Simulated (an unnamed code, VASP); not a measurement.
# CsSbSe3 (perovskite type (invented)): VASP beside the unnamed code

Aim: how closely do two programs agree when they are given the same cell, functional and k mesh? The cell is generated by rule, not measured, and may not be a known phase. The cell is taken from a series of runs on this material, whose earlier steps may have relaxed, scaled, displaced or heated it; both programs get it as it stands.

Program: the unnamed code. Level of theory: plane waves, with VASP 6.6.1 beside it; LDA. Results are calculated unless marked as measured.

### 1. Set-up

The structure is cubic, space group Pm-3m (No. 221). The conventional cell has a = 5.328 Å, b = 5.328 Å, c = 5.328 Å, α = 90.00°, β = 90.00°, γ = 90.00°. Nearest to Cs lie 12 Se at 3.77 Å. Sb has 6 Se at 2.66 Å nearest. Se has 2 Sb at 2.66 Å and 4 Cs at 3.77 Å nearest. Farther neighbours and most contacts between anions are not listed.

Coordinates:

```cif
data_structure
_symmetry_space_group_name_H-M 'Pm-3m'
_symmetry_Int_Tables_number 221
_cell_length_a 5.3278
_cell_length_b 5.3278
_cell_length_c 5.3278
_cell_angle_alpha 90.000
_cell_angle_beta 90.000
_cell_angle_gamma 90.000
_cell_volume 151.23
loop_
_atom_site_label
_atom_site_type_symbol
_atom_site_symmetry_multiplicity
_atom_site_Wyckoff_symbol
_atom_site_fract_x
_atom_site_fract_y
_atom_site_fract_z
_atom_site_occupancy
Cs1 Cs 1 a 0.00000 0.00000 0.00000 1
Sb1 Sb 1 b 0.50000 0.50000 0.50000 1
Se1 Se 3 c 0.50000 0.50000 0.00000 1
```

### 2. VASP: relaxation of cell and atoms, LDA

The relaxed volume is the usual yardstick between codes: in a stiff, nearly cubic crystal its relative difference is about their pressure difference at one cell divided by the bulk modulus.

Lines of VASP's logs that name or quote its potential files are left out.

INCAR reads:

```
PREC = Accurate
ENCUT = 600
EDIFF = 1E-6
ISMEAR = 0
SIGMA = 0.1
LREAL = F
LASPH = T
NELM = 100
ALGO = Fast
ISIF = 3
LWAVE = F
LCHARG = F
IBRION = 2
NSW = 100
EDIFFG = -0.005
```

POSCAR reads:

```
CsSbSe3
1.0
    5.3277931178      0.0000000000      0.0000000000
    0.0000000000      5.3277931178      0.0000000000
    0.0000000000      0.0000000000      5.3277931178
Cs Sb Se
1 1 3
Direct
    0.0000000000      0.0000000000      0.0000000000
    0.5000000000      0.5000000000      0.5000000000
    0.5000000000      0.5000000000      0.0000000000
    0.5000000000      0.0000000000      0.5000000000
    0.0000000000      0.5000000000      0.5000000000
```

KPOINTS reads:

```
Automatic mesh
0
Gamma
  8 8 8
```

The projector-augmented-wave data sets are Cs_sv, Sb and Se (LDA family, release 64).

The run is started by

```sh
$ mpirun -np 1 vasp_std > vasp.out
```

Numbers of over 12 decimals in the logs are rounded to 6 here.

Output:

```text
[banner, memory and clock lines left out]
POSCAR found type information on POSCAR CsSbSe
 POSCAR found :  3 types and       5 ions
 LDA part: xc-table for (Slater(with rela. corr.)+CA(PZ))
 , standard interpolation
 POSCAR, INCAR and KPOINTS ok, starting setup
 FFT: planning ... GRIDC
 FFT: planning ... GRID_SOFT
 FFT: planning ... GRID
 WAVECAR not read
 entering main loop
N       E                     dE             d eps       ncg     rms          rms(c)
DAV:   1     0.220342233248E+03    0.22034E+03   -0.13870E+04  1400   0.152E+03
DAV:   2    -0.674376989872E+00   -0.22102E+03   -0.21576E+03  1928   0.220E+02
DAV:   3    -0.202516283926E+02   -0.19577E+02   -0.19173E+02  1600   0.787E+01
DAV:   4    -0.206123673120E+02   -0.36074E+00   -0.35961E+00  1684   0.117E+01
DAV:   5    -0.206185445717E+02   -0.61773E-02   -0.61746E-02  1660   0.156E+00    0.593E+00
RMM:   6    -0.199310488879E+02    0.68750E+00   -0.12038E+00  1400   0.390E+00    0.357E+00
RMM:   7    -0.199310509781E+02   -0.20901E-05   -0.35751E-01  1400   0.216E+00    0.161E+00
RMM:   8    -0.199248180033E+02    0.62330E-02   -0.31452E-02  1400   0.951E-01    0.324E-01
RMM:   9    -0.199245447130E+02    0.27329E-03   -0.42336E-03  1411   0.375E-01    0.144E-01
RMM:  10    -0.199247482068E+02   -0.20349E-03   -0.14666E-03  1449   0.162E-01    0.730E-02
RMM:  11    -0.199246275871E+02    0.12062E-03   -0.44261E-04  1400   0.104E-01    0.189E-02
RMM:  12    -0.199246329628E+02   -0.53757E-05   -0.54405E-05  1316   0.430E-02    0.105E-02
RMM:  13    -0.199246335652E+02   -0.60234E-06   -0.91591E-06  1246   0.171E-02
   1 F= -.19924634E+02 E0= -.19914827E+02  d E =-.199246E+02
       N       E                     dE             d eps       ncg     rms          rms(c)
DAV:   1    -0.199255745717E+02   -0.94161E-03   -0.19177E-02  1564   0.691E-01    0.150E-01
RMM:   2    -0.199249203705E+02    0.65420E-03   -0.10485E-03  1400   0.160E-01    0.673E-02
RMM:   3    -0.199247247279E+02    0.19564E-03   -0.93788E-04  1400   0.143E-01    0.160E-02
RMM:   4    -0.199247250038E+02   -0.27588E-06   -0.55922E-05  1410   0.469E-02    0.120E-02
RMM:   5    -0.199247253868E+02   -0.38296E-06   -0.11312E-05  1380   0.178E-02    0.989E-03
RMM:   6    -0.199247256099E+02   -0.22315E-06   -0.19270E-06   830   0.801E-03
   2 F= -.19924726E+02 E0= -.19914842E+02  d E =-.920448E-04
[... lines that VASP prints between these steps are left out, but for these:]
 reached required accuracy - stopping structural energy minimisation
```

Parts of OUTCAR (step 2):

```text
 ion  position               nearest neighbor table
   1  0.000  0.000  0.000-
   2  0.500  0.500  0.500-   3 2.66   4 2.66   5 2.66   3 2.66   4 2.66   5 2.66
   3  0.500  0.500  0.000-   2 2.66   2 2.66
   4  0.500  0.000  0.500-   2 2.66   2 2.66
   5  0.000  0.500  0.500-   2 2.66   2 2.66

----------------------------------------------------------------------------------------

  volume of cell :     151.2314

  direct lattice vectors                    reciprocal lattice vectors
     5.327793118  0.000000000  0.000000000     0.187694976  0.000000000  0.000000000
     0.000000000  5.327793118  0.000000000     0.000000000  0.187694976  0.000000000
     0.000000000  0.000000000  5.327793118     0.000000000  0.000000000  0.187694976

 Following reciprocal coordinates:
            Coordinates               Weight
  0.000000  0.000000  0.000000      1.000000
  0.125000  0.000000  0.000000      6.000000
  0.250000  0.000000  0.000000      6.000000
  0.375000  0.000000  0.000000      6.000000
  0.500000  0.000000  0.000000      3.000000
  0.125000  0.125000  0.000000     12.000000
  0.250000  0.125000  0.000000     24.000000
  0.375000  0.125000  0.000000     24.000000
  0.500000  0.125000  0.000000     12.000000
  0.250000  0.250000  0.000000     12.000000
  0.375000  0.250000  0.000000     24.000000
  0.500000  0.250000  0.000000     12.000000
  0.375000  0.375000  0.000000     12.000000
  0.500000  0.375000  0.000000     12.000000
  0.500000  0.500000  0.000000      3.000000
  0.125000  0.125000  0.125000      8.000000
  0.250000  0.125000  0.125000     24.000000
  0.375000  0.125000  0.125000     24.000000
  0.500000  0.125000  0.125000     12.000000
  0.250000  0.250000  0.125000     24.000000
  0.375000  0.250000  0.125000     48.000000
  0.500000  0.250000  0.125000     24.000000
[...]
1     -17.5126      2.00000
      2     -10.1751      2.00000
      3      -9.5703      2.00000
      4      -9.5703      2.00000
      5      -6.3130      2.00000
      6      -4.4519      2.00000
      7      -4.4519      2.00000
      8      -4.3789      2.00000
      9      -2.2786      2.00000
     10      -0.1093      2.00000
     11       1.2168      2.00000
     12       1.2168      2.00000
     13       1.2431      2.00000
     14       1.2431      2.00000
     15       1.4370      2.00000
     16       3.0269      0.00000
     17       3.9904      0.00000
     18       4.2066      0.00000
     19       4.2066      0.00000
     20       8.9625      0.00000

 k-point    16 :       0.1250    0.1250    0.1250
  band No.  band energies     occupation
      1     -17.5226      2.00000
      2     -11.0453      2.00000
      3      -9.0092      2.00000
      4      -9.0092      2.00000
      5      -4.8303      2.00000
      6      -4.4917      2.00000
      7      -4.4917      2.00000
      8      -4.4352      2.00000
      9      -2.1432      2.00000
     10      -2.1432      2.00000
     11      -1.4259      2.00000
     12       1.5870      2.00000
     13       1.5870      2.00000
     14       1.7808      2.00000
     15       2.0844      2.00000
     16       2.3019      1.99993
     17       2.3019      1.99993
     18       7.2623      0.00000
     19       7.2623      0.00000
     20       7.5559      0.00000

 k-point    17 :       0.2500    0.1250    0.1250
  band No.  band energies     occupation
      1     -17.5202      2.00000
      2     -10.9210      2.00000
      3      -9.2063      2.00000
      4      -9.0019      2.00000
      5      -5.2966      2.00000
      6      -4.4777      2.00000
      7      -4.4609      2.00000
      8      -4.3826      2.00000
      9      -2.1252      2.00000
     10      -1.8900      2.00000
     11      -0.6204      2.00000
     12       1.3052      2.00000
     13       1.3693      2.00000
     14       1.7044      2.00000
     15       2.1033      2.00000
     16       2.2164      2.00000
     17       2.3168      1.99984
     18       7.3720      0.00000
     19       7.6060      0.00000
     20       7.6402      0.00000

 k-point    18 :       0.3750    0.1250    0.1250
  band No.  band energies     occupation
      1     -17.5177      2.00000
      2     -10.7618      2.00000
      3      -9.4398      2.00000
      4      -8.9944      2.00000
      5      -5.6166      2.00000
      6      -4.4637      2.00000
      7      -4.4199      2.00000
      8      -4.3397      2.00000
      9      -2.1073      2.00000
     10      -1.8255      2.00000
     11       0.1972      2.00000
     12       1.1104      2.00000
     13       1.3422      2.00000
     14       1.7610      2.00000
     15       2.0537      2.00000
     16       2.1190      2.00000
     17       2.4164      1.98211
     18       5.6247      0.00000
     19       8.0304      0.00000
     20       8.3577      0.00000

 [... further k-points ...]

------------------------ aborting loop because EDIFF is reached ----------------------------------------

  FORCE on cell =-STRESS in cart. coord.  units (eV):
  Direction    XX          YY          ZZ          XY          YZ          ZX
  --------------------------------------------------------------------------------------
  augment   -44.11471   -44.11471   -44.11471     0.00000     0.00000     0.00000
  -------------------------------------------------------------------------------------
  Total       -0.0109061     -0.0109061     -0.0109061      0.0000000      0.0000000      0.0000000
  in kB       -0.1152312     -0.1152312     -0.1152312      0.0000000      0.0000000      0.0000000
  external PRESSURE =      -0.1152312 kB  Pullay stress =       0.0000000 kB

 VOLUME and BASIS-vectors are now :
 -----------------------------------------------------------------------------
  energy-cutoff  :      600.00
  volume of cell :      151.64
      direct lattice vectors                 reciprocal lattice vectors
     5.332577524 -0.000000000  0.000000000     0.187526575 -0.000000000 -0.000000000
     0.000000000  5.332577524 -0.000000000     0.000000000  0.187526575 -0.000000000
     0.000000000  0.000000000  5.332577524    -0.000000000  0.000000000  0.187526575

 POSITION                                       TOTAL-FORCE (eV/Angst)
 -----------------------------------------------------------------------------------
      0.00000      0.00000      0.00000        -0.000000     -0.000000      0.000000
      2.66629      2.66629      2.66629        -0.000000     -0.000000      0.000000
      2.66629      2.66629     -0.00000        -0.000000     -0.000000      0.000000
      2.66629      0.00000      2.66629         0.000000      0.000000      0.000000
      0.00000      2.66629      2.66629         0.000000      0.000000      0.000000
 -----------------------------------------------------------------------------------
    total drift:                                0.000000      0.000000     -0.000000

  FREE ENERGIE OF THE ION-ELECTRON SYSTEM (eV)
  ---------------------------------------------------
  free  energy   TOTEN  =       -19.9247256099 eV

  energy  without entropy=      -19.9049581873  energy(sigma->0) =      -19.91484190

 reached required accuracy - stopping structural energy minimisation

[... 6 further parts left out ...]
```

CONTCAR:

```
CsSbSe3
   1.00000000000000
     5.3325775236330557   -0.0000000000000000    0.0000000000000000
     0.0000000000000000    5.3325775236330557   -0.0000000000000000
     0.0000000000000000    0.0000000000000000    5.3325775236330557
  Cs              Sb              Se
     1     1     3
Direct
     0.0000000000000000    0.0000000000000000    0.0000000000000000
     0.5000000000000000    0.5000000000000000    0.5000000000000000
     0.5000000000000000    0.5000000000000000    0.0000000000000000
     0.5000000000000000    0.0000000000000000    0.5000000000000000
     0.0000000000000000    0.5000000000000000    0.5000000000000000
```

[end of part 1 of 2]

[Lines on the potential files, build, host, timing and source positions are cut from VASP's logs without a mark.]

[Logs are printed without paths, hosts, clocks, repeated set-up lines and the standing remarks that a program may print on its own settings, such as how far it seeks lower states.]

[Hosts, paths, dates, database ids (printed as entryN), source tags and the programs' standing remarks are cut or masked in the printed files.]

[VASP runs that did not converge can be left out without a line of their own.]
